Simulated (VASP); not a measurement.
VASP runs on Cu3Sn (atoms displaced from the space group 194 structure) share one base input (PBEsol GGA, plane waves, VASP's PBE PAW potentials (set 64)) and change the settings named in each case.

INCAR:
```
# general
SYSTEM =Cu3Sn
PREC   =Accurate
ENCUT  =300
LREAL  =.False.   # projection in real space or not
LASPH  =.True.   # aspherical one-centre terms

# electronic loop
EDIFF  =1E-6
NELM   =100
ALGO   =Normal
LMAXMIX=4

# smearing
ISMEAR =-1
SIGMA  =0.05

# functional
GGA    =PS   # PBEsol

# ions
ISIF   =2

# output
LWAVE  =.False.
LCHARG =.False.
```

**POSCAR**
```
Cu3Sn
1
    5.5067900000     0.0000000000     0.0000000000
   -2.7533950000     4.7690200000     0.0000000000
    0.0000000000     0.0000000000     4.2726900000
Cu Sn
6 2
Direct
  0.1510480000   0.8414680000   0.7568990000
  0.8492940000   0.1654570000   0.2485200000
  0.3099930000   0.1619450000   0.2507610000
  0.6872850000   0.8416500000   0.7444930000
  0.1539790000   0.3103940000   0.7549250000
  0.8466270000   0.6852490000   0.2424240000
  0.3282280000   0.6650780000   0.2463670000
  0.6735450000   0.3287600000   0.7556100000
```

KPOINTS:
```
Automatic mesh
0
Gamma
3 3 4
0 0 0
```

POTCAR, in this order: Cu Sn_d (PBE.64 set). Program: vasp_std.

| change | E(σ→0) (eV/atom) | pressure (GPa) | largest force (eV/Å) | −TS (eV) |
|---|---|---|---|---|
| base run | -4.2805 | -2.57 | 0.604 | -0.0356 |
| GGA removed, POTCAR Cu Sn_d (LDA.64 set) | -4.6205 | -7.07 | 0.562 | -0.0343 |
| GGA_COMPAT = .FALSE., LNONCOLLINEAR = .TRUE., LSORBIT = .TRUE., MAGMOM = 0.0 0.0 0.0 0.0 0.0 0.0 0.0 0.0 0.0 0.0 0.0 0.0 0.0 0.0 0.0 0.0 0.0 0.0 0.0 0.0 0.0 0.0 0.0 0.0, program vasp_ncl | -4.2982 | -2.40 | 0.602 | -0.0342 |
| KPOINTS 2×2×2 Γ-centred mesh | -4.3285 | -4.75 | 0.467 | -0.0394 |
 Energies of different potentials or functionals have different zeros.  Unless said otherwise, spin-orbit coupling is left out, though it shifts the bands of the heavy elements here. At 300 eV the pressure can carry a Pulay error.

Left out are runs that ran out of time, are held back, or changed the cell or the kind of run, fixed moments of cells without a moment, rows past the twelfth, gaps on odd meshes, pressures of charged cells and columns that move by less than the noise.

The structure comes from a computed database's Cu3Sn entry; how it stands against other phases isn't given here. The cell was not relaxed at this level, its atoms were moved at random.
